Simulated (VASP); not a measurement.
# TlCuS2 (P-4m2) in VASP: further runs, part 2 of 2

VASP 6.6.1. The steps go on from the part before.

**4. Single point, PBE**

This run uses another cell than the first one, of 22.33 Å³/atom, 0.967 times its volume.

INCAR

```
SYSTEM = TlCuS2
PREC = Accurate
ENCUT = 520
EDIFF = 1E-6
ISMEAR = -1
SIGMA = 0.02
LREAL = .False.
LASPH = .True.
NELM = 100
ALGO = Normal
ISIF = 2
LWAVE = .False.
LCHARG = .True.
GGA = PE
LELF = .True.
LVHAR = .True.
NBANDS = 26
```

KPOINTS

```
regular mesh
0
Gamma
  6 6 6
  0 0 0
```

POSCAR

```
TlCuS2
1.0
    3.9952711843      0.0000000000      0.0000000000
    0.0000000000      3.9952711843      0.0000000000
    0.0000000000      0.0000000000      5.5958746966
Cu S Tl
1 2 1
Direct
    0.0000000000      0.0000000000      0.0000000000
    0.0000000000      0.5000000000      0.2058931519
    0.5000000000      0.0000000000      0.7941068481
    0.5000000000      0.5000000000      0.5000000000
```

Potentials or basis: VASP PAW PBE potentials, release 64 (Cu, S, Tl_d).

Started as:

```sh
$ cat potpaw_PBE.64/Cu/POTCAR potpaw_PBE.64/S/POTCAR potpaw_PBE.64/Tl_d/POTCAR > POTCAR
$ mpirun -np 1 vasp_std > vasp.out
```

OUTCAR:

```text
SYSTEM = TlCuS2
   PREC = Accurate
   ENCUT = 520
   EDIFF = 1E-6
   ISMEAR = -1
   LREAL = .False.
   LASPH = .True.
   NELM = 100
   ISIF = 2
   GGA = PE

 ion  position               nearest neighbor table
   1  0.000  0.000  0.000-   2 2.31   3 2.31   2 2.31   3 2.31
   2  0.000  0.500  0.206-   1 2.31   1 2.31   4 2.59   4 2.59
   3  0.500  0.000  0.794-   1 2.31   1 2.31   4 2.59   4 2.59
   4  0.500  0.500  0.500-   2 2.59   3 2.59   3 2.59   2 2.59

  LATTYP: Found a simple tetragonal cell.
 ALAT       =     3.9952711843
 C/A-ratio  =     1.4006244979

  Lattice vectors:

 A1 = (   3.9952711843,   0.0000000000,   0.0000000000)
 A2 = (   0.0000000000,   3.9952711843,   0.0000000000)
 A3 = (   0.0000000000,   0.0000000000,   5.5958746966)

Analysis of symmetry for initial positions (statically):
=====================================================================
 Subroutine PRICEL returns:
 Original cell was already a primitive cell.

 Routine SETGRP: Setting up the symmetry group for a
 simple tetragonal supercell.

 Subroutine GETGRP returns: Found  8 space group operations
 (whereof  8 operations were pure point group operations)
 out of a pool of 16 trial point group operations.

The static configuration has the point symmetry D_2d.

Analysis of symmetry for dynamics (positions and initial velocities):
=====================================================================
 Subroutine PRICEL returns:
 Original cell was already a primitive cell.

 Routine SETGRP: Setting up the symmetry group for a
 simple tetragonal supercell.

 Subroutine GETGRP returns: Found  8 space group operations
 (whereof  8 operations were pure point group operations)
 out of a pool of 16 trial point group operations.

The dynamic configuration has the point symmetry D_2d.

 Subroutine INISYM returns: Found  8 space group operations
 (whereof  8 operations are pure point group operations),
 and found     1 'primitive' translations

----------------------------------------------------------------------------------------

                                     Primitive cell

  volume of cell :      89.3224

  direct lattice vectors                    reciprocal lattice vectors
     3.995271184  0.000000000  0.000000000     0.250295901  0.000000000  0.000000000
     0.000000000  3.995271184  0.000000000     0.000000000  0.250295901  0.000000000
     0.000000000  0.000000000  5.595874697     0.000000000  0.000000000  0.178703072

  length of vectors
     3.995271184  3.995271184  5.595874697     0.250295901  0.250295901  0.178703072

  position of ions in fractional coordinates (direct lattice)
     0.000000000  0.000000000  0.000000000
     0.000000000  0.500000000  0.205893152
     0.500000000  0.000000000  0.794106848
     0.500000000  0.500000000  0.500000000

  ion indices of the primitive-cell ions
   primitive index   ion index
                 1           1
                 2           2
                 3           3
                 4           4

----------------------------------------------------------------------------------------

 KPOINTS: regular mesh

Automatic generation of k-mesh.
 Grid dimensions read from file:
 generate k-points for:    6    6    6

 Generating k-lattice:

  Cartesian coordinates                     Fractional coordinates (reciprocal lattice)
     0.041715983  0.000000000  0.000000000     0.166666667  0.000000000  0.000000000
     0.000000000  0.041715983  0.000000000     0.000000000  0.166666667  0.000000000
     0.000000000  0.000000000  0.029783845     0.000000000  0.000000000  0.166666667

  Length of vectors
     0.041715983  0.041715983  0.029783845

  Shift w.r.t. Gamma in fractional coordinates (k-lattice)
     0.000000000  0.000000000  0.000000000

 Subroutine IBZKPT returns following result:
 ===========================================

 Found     40 irreducible k-points:

 Following reciprocal coordinates:
            Coordinates               Weight
  0.000000  0.000000  0.000000      1.000000
  0.166667  0.000000  0.000000      4.000000
  0.333333  0.000000  0.000000      4.000000
  0.500000  0.000000  0.000000      2.000000
  0.166667  0.166667  0.000000      4.000000
  0.333333  0.166667  0.000000      8.000000
[... 16 lines left out ...]
  0.333333  0.000000  0.333333      8.000000
  0.500000  0.000000  0.333333      4.000000
 [... further k-points ...]
   k-points           NKPTS =     40   k-points in BZ     NKDIM =     40   number of bands    NBANDS=     26
   number of dos      NEDOS =    301   number of ions     NIONS =      4
   total plane-waves  NPLWV =  37800
   dimension x,y,z NGX =    30 NGY =   30 NGZ =   42
   dimension x,y,z NGXF=    60 NGYF=   60 NGZF=   84
   ions per type =               1   2   1
   NGX,Y,Z   is equivalent  to a cutoff of  12.48, 12.48, 12.48 a.u.
   NGXF,Y,Z  is equivalent  to a cutoff of  24.97, 24.97, 24.96 a.u.
 SYSTEM =  TlCuS2
   PREC   = accura    normal or accurate (medium, high low for compatibility)
   ISTART =      0    job   : 0-new  1-cont  2-samecut
   ICHARG =      2    charge: 1-file 2-atom 10-const
   ISPIN  =      1    spin polarized calculation?
   LNONCOLLINEAR =      F non collinear calculations
   LSORBIT =      F    spin-orbit coupling
   LASPH  =      T    aspherical Exc in radial PAW
   ENCUT  =  520.0 eV  38.22 Ry    6.18 a.u.   7.43  7.43 10.40*2*pi/ulx,y,z
   NELM   =    100;   NELMIN=  2; NELMDL= -5     # of ELM steps
   EDIFF  = 0.1E-05   stopping-criterion for ELM
   LREAL  =      F    real-space projection
   EDIFFG = 0.1E-04   stopping-criterion for IOM
   NSW    =      0    number of steps for IOM
   IBRION =     -1    ionic relax: 0-MD 1-quasi-New 2-CG
   NFREE  =      0    steps in history (QN), initial steepest desc. (CG)
   ISIF   =      2    stress and relaxation
   ISYM   =      2    0-nonsym 1-usesym 2-fastsym
   POTIM  = 0.5000    time-step for ionic-motion
   TEBEG  =    0.0;   TEEND  =   0.0 temperature during run
   PSTRESS=    0.0 pullay stress
   NELECT =      36.0000    total number of electrons
   NUPDOWN=      -1.0000    fix difference up-down
   EMIN   =  10.00;   EMAX   =-10.00  energy-range for DOS
   EFERMI =   0.00;   METHOD = LEGACY
   ISMEAR =    -1;   SIGMA  =   0.02  broadening in eV -4-tet -1-fermi 0-gaus
   EFERMI_NEDOS =   21; number of points for ismear=-14 and -15
   IALGO  =     38    algorithm
   IMIX   =      4    mixing-type and parameters
     AMIX     =   0.40;   BMIX     =  1.00
     AMIX_MAG =   1.60;   BMIX_MAG =  1.00
  volume/ion in A,a.u.               =      22.33       150.69
  Fermi-wavevector in a.u.,A,eV,Ry     =   1.209267  2.285183 19.896159  1.462326
  Thomas-Fermi vector in A             =   2.344850
   LORBIT       =      0    0 simple, 1 ext, 2 COOP (PROOUT), +10 PAW based schemes
   GGA     = PE    functional components
   LHFCALC =     F    Hartree Fock is set to
   AEXX    =    0.0000 exact exchange contribution
   IVDW    =     0    specifies the selected vdW correction
   LEPSILON=     F    determine dielectric tensor
   LRPA    =     F    only Hartree local field effects (RPA)
 non-spin polarized calculation
  energy-cutoff  :      520.00
  volume of cell :       89.32
 maximum number of plane-waves:      2445
 NGX is ok and might be reduce to    30
   NGX = 15   NGY = 15   NGZ = 21

 number of electron      36.0000036 magnetization

 Free energy of the ion-electron system (eV)
  ---------------------------------------------------
  ext. energy  EPLUGINS =         0.00000000
  ---------------------------------------------------
  free energy    TOTEN  =       -15.05605004 eV

  energy without entropy =      -15.05552806  energy(sigma->0) =      -15.05578905

 E-fermi :   4.7578     XC(G=0):  -9.5423

 val. band max:        4.7140012499   @ k =   0.1667   0.0000   0.0000
 cond. band min:       4.7815030804   @ k =   0.0000   0.0000   0.0000
 fundamental gap:      0.0675018305
 Fermi energy:         4.7578153979

 k-point     1 :       0.0000    0.0000    0.0000
  band No.  band energies     occupation
      1      -9.2641      2.00000
      2      -8.4831      2.00000
      3      -6.8774      2.00000
      4      -6.8774      2.00000
      5      -6.7637      2.00000
      6      -6.6362      2.00000
[... 18 lines left out ...]
     25      13.2561      0.00000
     26      14.6668      0.00000
[... 644 lines left out ...]
      4      -6.7940      2.00000
      5      -6.6987      2.00000
      6      -6.4512      2.00000
[... 18 lines left out ...]
     25      12.5683      0.00000
     26      12.6516      0.00000

 [... further k-points ...]
[... 5 lines left out ...]
  --------------------------------------------------------------------------------------
  -------------------------------------------------------------------------------------
  Total        1.0844923      1.0844923      1.1040392      0.0000000      0.0000000      0.0000000
  in kB       19.4525500     19.4525500     19.8031627      0.0000000      0.0000000      0.0000000
  external PRESSURE =      19.5694209 kB  Pullay stress =       0.0000000 kB

 VOLUME and BASIS-vectors are now :
 -----------------------------------------------------------------------------
  energy-cutoff  :      520.00
  volume of cell :       89.32
      direct lattice vectors                 reciprocal lattice vectors
     3.995271184  0.000000000  0.000000000     0.250295901  0.000000000  0.000000000
     0.000000000  3.995271184  0.000000000     0.000000000  0.250295901  0.000000000
     0.000000000  0.000000000  5.595874697     0.000000000  0.000000000  0.178703072

 POSITION                                       TOTAL-FORCE (eV/Angst)
 -----------------------------------------------------------------------------------
      0.00000      0.00000      0.00000         0.000000      0.000000      0.000000
      0.00000      1.99764      1.15215        -0.000000      0.000000     -0.068248
      1.99764      0.00000      4.44372        -0.000000      0.000000      0.068248
      1.99764      1.99764      2.79794        -0.000000      0.000000      0.000000
 -----------------------------------------------------------------------------------
    total drift:                                0.000000      0.000000      0.000000

  FREE ENERGIE OF THE ION-ELECTRON SYSTEM (eV)
  ---------------------------------------------------
  free  energy   TOTEN  =       -15.0560500403 eV

  energy  without entropy=      -15.0555280594  energy(sigma->0) =      -15.05578905
```

stdout:

```text
POSCAR found type information on POSCAR CuS Tl
 POSCAR found :  3 types and       4 ions
 scaLAPACK will be used
 LDA part: xc-table for (Slater+PW92), standard interpolation
 POSCAR, INCAR and KPOINTS ok, starting setup
 FFT: planning ... GRIDC
 FFT: planning ... GRID_SOFT
 FFT: planning ... GRID
 WAVECAR not read
 entering main loop
```

Wall time 2.5 min (1 thread of Intel Xeon Platinum 8259CL at 2.50GHz (Skylake/Cascade Lake), shared host); peak memory 0.25 GiB.

Results:

```
Free energy            : -15.0561 eV
Pressure               : 2.0 GPa
Largest force          : 0.068 eV/Å
Band gap on the k mesh : none (metal or under the smearing width)
```

Forces on the atoms (eV/Å):
```
Cu   0.000  0.000  0.000
S    0.000  0.000 -0.068
S    0.000  0.000  0.068
Tl   0.000  0.000  0.000
```

Caveat: the run has no spin polarisation. With open d or f shells a metallic result of PBE can be an artefact of self-interaction; +U or a hybrid may open a gap.

**5. Single point, r2SCAN**

This run uses another cell than the first one, of 22.33 Å³/atom, 0.967 times its volume.

POSCAR is that of step 4.

INCAR.step1

```
PREC = Accurate
ENCUT = 520
ISMEAR = -1
SIGMA = 0.02
LREAL = F
LASPH = T
NELM = 100
NBANDS = 26
GGA = PE
ALGO = Normal
EDIFF = 1E-4
LWAVE = T
LCHARG = F
```

INCAR.step2

```
PREC = Accurate
ENCUT = 520
EDIFF = 1E-6
ISMEAR = -1
SIGMA = 0.02
LREAL = F
LASPH = T
NELM = 100
ALGO = Normal
ISIF = 2
LWAVE = F
LCHARG = F
METAGGA = R2SCAN
LMIXTAU = T
NBANDS = 26
ISTART = 1
```

KPOINTS

```
regular mesh
0
Gamma
  6 6 4
```

Started as:

```sh
$ cat potpaw_PBE.64/Cu/POTCAR potpaw_PBE.64/S/POTCAR potpaw_PBE.64/Tl_d/POTCAR > POTCAR
$ cp INCAR.step1 INCAR
$ mpirun -np 1 vasp_std > vasp.out
$ cp INCAR.step2 INCAR
$ mpirun -np 1 vasp_std > vasp.out
```

Wall time 4.2 min (1 thread of Intel Xeon Platinum 8259CL at 2.50GHz (Skylake/Cascade Lake), shared host); peak memory 0.24 GiB.

It converged, with:

| Quantity | Value |
| --- | --- |
| Free energy | -81.2739 eV |
| Pressure | 0.0 GPa |
| Largest force | 0.020 eV/Å |
| Band gap on the k mesh | none (metal or under the smearing width) |

Forces in eV/Å, atoms in the order of the input:
```
Cu   0.000  0.000  0.000
S    0.000  0.000  0.020
S    0.000  0.000 -0.020
Tl   0.000  0.000  0.000
```

Levels at points of the mesh, in eV from the Fermi level:
```
           k point  band 14  band 15  band 16  band 17  band 18  band 19  band 20  band 21  band 22  band 23
(0.00, 0.00, 0.00)    -2.16    -2.09    -0.46     0.02     0.02     0.03     2.93     3.75     5.31     5.31
(0.50, 0.00, 0.00)    -2.02    -1.82    -1.26    -1.18    -0.57     1.48     4.49     4.56     4.89     6.35
(0.50, 0.50, 0.00)    -2.45    -2.00    -2.00    -2.00    -1.26     1.00     2.57     2.57     5.01     8.85
(0.00, 0.00, 0.50)    -2.09    -1.66    -1.59    -0.51    -0.51     1.63     3.06     4.18     4.55     6.35
(0.50, 0.00, 0.50)    -2.05    -1.49    -1.36    -0.55    -0.33    -0.02     2.99     5.50     5.83     5.84
(0.50, 0.50, 0.50)    -2.01    -2.01    -1.98    -1.53    -1.46     2.00     4.51     4.51     6.94     6.94
```

Caveat: the PAW data sets were made with another functional, which shifts forces and pressure a little; the run has no spin polarisation. With open d or f shells a metallic result of r2SCAN can be an artefact of self-interaction; +U or a hybrid may open a gap.

**6. Summary**

```csv
task,level,cell,k mesh,cutoff (eV),gap on the mesh (eV),pressure (GPa),largest force (eV/Å)
single point,PBE,"P-4m2, 23.09 Å³/atom",6 × 6 × 4,520,none,0.0,0.03
relaxation of cell and atoms,PBE,relaxed,6 × 6 × 4,600,none,0.0,-
single point,PBE,"P-4m2, 22.33 Å³/atom",6 × 6 × 6,520,none,2.0,0.07
single point,r2SCAN,"P-4m2, 22.33 Å³/atom",6 × 6 × 4,520,none,0.0,0.02
```

Alike in all rows: potentials or basis VASP PAW PBE potentials, release 64 (Cu, S, Tl_d); no spin polarisation; smearing fermi-dirac 0.02 eV.

Every run on the cell as given and a fine mesh finds a metal. The pressure there spans 0.0 GPa (r2SCAN) to 2.0 GPa (PBE); a positive pressure means that this level wants a larger cell, a negative one a smaller.

Caveats: the run has no spin polarisation; the PAW data sets were made with another functional, which shifts forces and pressure a little (some runs).

Total energies depend on the potentials used, so only differences within one code and one set of settings carry meaning.
